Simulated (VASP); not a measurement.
Computed with PBE GGA, VASP's PBE PAW potentials (set 64) (plane waves; VASP).

VASP ran on this input.

File POSCAR:
```
Ge(111) with 1 NH2
1
    8.1458700000     0.0000000000     0.0000000000
   -4.0729350000     7.0545300000     0.0000000000
    0.0000000000     0.0000000000    29.7279970000
Ge H N
32 6 1
Direct
  0.0000199102   0.9997576033   0.3061318465
  0.1667521745   0.3334195703   0.3327762768
  0.1665435079   0.3333296629   0.4164784867
  0.3337444341   0.1671695787   0.4446276898
  0.3330351730   0.1653000382   0.5290242245
  0.9986516496   0.9998578279   0.5573265515
  0.0004705860   0.0051142429   0.6418009516
  0.1691058258   0.3361813226   0.6711208484
  0.0001900265   0.5002280550   0.3062952545
  0.1664314491   0.8331678937   0.3327482836
  0.1670250835   0.8338622958   0.4163181425
  0.3335903741   0.6666214992   0.4445090706
  0.3331073307   0.6671051219   0.5290130101
  0.9995001189   0.4986767113   0.5572513690
  0.9983242455   0.4957659586   0.6418431857
  0.1621156313   0.8310289617   0.6683460909
  0.5000155210   0.9998750518   0.3061054359
  0.6665704970   0.3332557877   0.3328239376
  0.6668498739   0.3332607921   0.4164326414
  0.8331429922   0.1663221646   0.4444810995
  0.8331951906   0.1664675093   0.5288467225
  0.5010034906   0.0001010820   0.5577571268
  0.4983811229   0.0011600110   0.6426072857
  0.6656847030   0.3344900456   0.6701776262
  0.5000816307   0.5000605713   0.3063240652
  0.6666575351   0.8335043926   0.3327648103
  0.6667557504   0.8330847576   0.4164094338
  0.8334042164   0.6664687500   0.4445177136
  0.8345725052   0.6668850694   0.5289240148
  0.5010114859   0.5003161964   0.5563178398
  0.4989369172   0.4985021080   0.6416759010
  0.6646555906   0.8321038738   0.6682755373
  0.0000749274   0.0000435379   0.2531782545
  0.0000369160   0.4998800070   0.2533178563
  0.5001019034   0.0000131599   0.2531575614
  0.4999806782   0.4998916130   0.2536638745
  0.1232476617   0.9177685871   0.7452580195
  0.0947249041   0.7019099484   0.7453137865
  0.1740684658   0.8354406398   0.7321451729
```

### KPOINTS
```
K-points
0
gamma
4 4 1
0 0 0
```

### INCAR
```
ALGO = Normal
DIPOL = 0.5 0.5 0.5
EDIFF = 1E-6
ENCUT = 450
GGA = PE
IDIPOL = 3
ISMEAR = 0
ISPIN = 2
LASPH = .TRUE.
LCHARG = .FALSE.
LDIPOL = .TRUE.
LMAXMIX = 4
LORBIT = 11
LREAL = Auto
LVHAR = .TRUE.
LWAVE = .FALSE.
MAGMOM = 39*0.0256
NELM = 100
NELMIN = 4
NUPDOWN = 1
PREC = Normal
SIGMA = 0.05
SYMPREC = 1E-4
SYSTEM = Ge(111) with 1 NH2
```

POTCAR, in this order: Ge H N (PBE.64 set). Program: vasp_std. Read from the step before: WAVECAR.

Question: What will the output report for the number of irreducible k-points (NKPTS), largest plane-wave count, number of space-group operations, FFT grid (NGX, NGY, NGZ)?

Answer: 
```json
{
  "number of irreducible k-points (NKPTS)": "10",
  "largest_plane_wave_count": "37068",
  "number_of_space_group_operations": "1",
  "FFT grid (NGX, NGY, NGZ)": "42 × 42 × 160"
}
```

The cell is a thin slab with vacuum, built from Ge (diamond).
